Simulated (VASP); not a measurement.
A convergence study with VASP on MgTe (wurtzite): a few settings are varied, all else stays as given below, so the limit is that of these other settings.

```xyz
4
Lattice="2.2750 -3.9404 0.0000 2.2750 3.9404 0.0000 0.0000 0.0000 7.3900" Properties=species:S:1:pos:R:3 pbc="T T T"
Mg     2.2750    -1.3135     3.6950
Mg     2.2750     1.3135     0.0000
Te     2.2750    -1.3135     6.4736
Te     2.2750     1.3135     2.7786
```

All values below come from PBE GGA, VASP's PBE PAW potentials (set 64) (plane waves; VASP). The last row used: 550 eV cut-off, 12×12×8 Γ-centred mesh, second-order Methfessel-Paxton smearing of 0.40 eV, potentials Mg Te.

Unless said otherwise, spin-orbit coupling is left out, though it shifts the bands of the heavy elements here. Gaps are read on the run's mesh, which can miss a band edge.

```json
[
 {"setting": "ISMEAR = -1, SIGMA = 0.01, 3×3×2 mesh", "E (eV/atom)": "-3.1598", "pressure (GPa)": "1.76", "gap on the mesh (eV)": "2.537", "irreducible k-points": "6"},
 {"setting": "ISMEAR = -1, SIGMA = 0.2, 3×3×2 mesh", "E (eV/atom)": "-3.1596", "pressure (GPa)": "1.76", "gap on the mesh (eV)": "2.537", "irreducible k-points": "6"},
 {"setting": "ISMEAR = 0, SIGMA = 0.01, 3×3×2 mesh", "E (eV/atom)": "-3.1598", "pressure (GPa)": "1.76", "gap on the mesh (eV)": "2.537", "irreducible k-points": "6"},
 {"setting": "ISMEAR = 0, SIGMA = 0.2, 3×3×2 mesh", "E (eV/atom)": "-3.1598", "pressure (GPa)": "1.76", "gap on the mesh (eV)": "2.537", "irreducible k-points": "6"},
 {"setting": "ISMEAR = 1, SIGMA = 0.01, 3×3×2 mesh", "E (eV/atom)": "-3.1598", "pressure (GPa)": "1.76", "gap on the mesh (eV)": "2.539", "irreducible k-points": "6"},
 {"setting": "ISMEAR = 1, SIGMA = 0.2, 3×3×2 mesh", "E (eV/atom)": "-3.1595", "pressure (GPa)": "1.76", "gap on the mesh (eV)": "2.538", "irreducible k-points": "6"},
 {"setting": "ISMEAR = 2, SIGMA = 0.01, 3×3×2 mesh", "E (eV/atom)": "-3.1598", "pressure (GPa)": "1.76", "gap on the mesh (eV)": "2.537", "irreducible k-points": "6"},
 {"setting": "ISMEAR = 2, SIGMA = 0.2, 3×3×2 mesh", "E (eV/atom)": "?", "pressure (GPa)": "1.76", "gap on the mesh (eV)": "2.537", "irreducible k-points": "6"},
 {"setting": "ISMEAR = -1, SIGMA = 0.05, 6×6×4 mesh", "E (eV/atom)": "-3.1966", "pressure (GPa)": "1.48", "gap on the mesh (eV)": "2.546", "irreducible k-points": "21"},
 {"setting": "ISMEAR = -1, SIGMA = 0.2, 6×6×4 mesh", "E (eV/atom)": "-3.1965", "pressure (GPa)": "1.48", "gap on the mesh (eV)": "2.546", "irreducible k-points": "21"},
 {"setting": "ISMEAR = 0, SIGMA = 0.05, 6×6×4 mesh", "E (eV/atom)": "-3.1966", "pressure (GPa)": "1.48", "gap on the mesh (eV)": "2.546", "irreducible k-points": "21"},
 {"setting": "ISMEAR = 0, SIGMA = 0.2, 6×6×4 mesh", "E (eV/atom)": "-3.1966", "pressure (GPa)": "1.48", "gap on the mesh (eV)": "2.546", "irreducible k-points": "21"},
 {"setting": "ISMEAR = 1, SIGMA = 0.05, 6×6×4 mesh", "E (eV/atom)": "-3.1966", "pressure (GPa)": "1.48", "gap on the mesh (eV)": "2.546", "irreducible k-points": "21"},
 {"setting": "ISMEAR = 1, SIGMA = 0.2, 6×6×4 mesh", "E (eV/atom)": "-3.1965", "pressure (GPa)": "1.47", "gap on the mesh (eV)": "2.546", "irreducible k-points": "21"},
 {"setting": "ISMEAR = 2, SIGMA = 0.05, 6×6×4 mesh", "E (eV/atom)": "-3.1966", "pressure (GPa)": "1.48", "gap on the mesh (eV)": "2.546", "irreducible k-points": "21"},
 {"setting": "ISMEAR = 2, SIGMA = 0.2, 6×6×4 mesh", "E (eV/atom)": "-3.1965", "pressure (GPa)": "1.48", "gap on the mesh (eV)": "2.546", "irreducible k-points": "21"},
 {"setting": "ISMEAR = -1, SIGMA = 0.05, 12×12×8 mesh", "E (eV/atom)": "-3.1970", "pressure (GPa)": "1.47", "gap on the mesh (eV)": "2.546", "irreducible k-points": "95"},
 {"setting": "ISMEAR = -1, SIGMA = 0.4, 12×12×8 mesh", "E (eV/atom)": "-3.1875", "pressure (GPa)": "1.53", "gap on the mesh (eV)": "2.547", "irreducible k-points": "95"},
 {"setting": "ISMEAR = 0, SIGMA = 0.05, 12×12×8 mesh", "E (eV/atom)": "-3.1970", "pressure (GPa)": "1.47", "gap on the mesh (eV)": "2.546", "irreducible k-points": "95"},
 {"setting": "ISMEAR = 0, SIGMA = 0.4, 12×12×8 mesh", "E (eV/atom)": "-3.1970", "pressure (GPa)": "1.47", "gap on the mesh (eV)": "2.546", "irreducible k-points": "95"},
 {"setting": "ISMEAR = 1, SIGMA = 0.05, 12×12×8 mesh", "E (eV/atom)": "-3.1970", "pressure (GPa)": "1.47", "gap on the mesh (eV)": "2.546", "irreducible k-points": "95"},
 {"setting": "ISMEAR = 1, SIGMA = 0.4, 12×12×8 mesh", "E (eV/atom)": "?", "pressure (GPa)": "?", "gap on the mesh (eV)": "2.547", "irreducible k-points": "95"},
 {"setting": "ISMEAR = 2, SIGMA = 0.05, 12×12×8 mesh", "E (eV/atom)": "-3.1970", "pressure (GPa)": "1.48", "gap on the mesh (eV)": "2.546", "irreducible k-points": "95"},
 {"setting": "ISMEAR = 2, SIGMA = 0.4, 12×12×8 mesh", "E (eV/atom)": "-3.1970", "pressure (GPa)": "1.46", "gap on the mesh (eV)": "2.547", "irreducible k-points": "95"}
]
```

Task: Fill in the missing entries.

Result: 
- ISMEAR = 2, SIGMA = 0.2, 3×3×2 mesh, E (eV/atom): -3.1594
- ISMEAR = 1, SIGMA = 0.4, 12×12×8 mesh, E (eV/atom): -3.1971
- ISMEAR = 1, SIGMA = 0.4, 12×12×8 mesh, pressure (GPa): 1.43

Left out are rungs that failed or repeat a setting and relaxations that didn't move; long series are thinned to 24 rows.

The compound is MgTe in the wurtzite structure. The cell was not relaxed at this level.
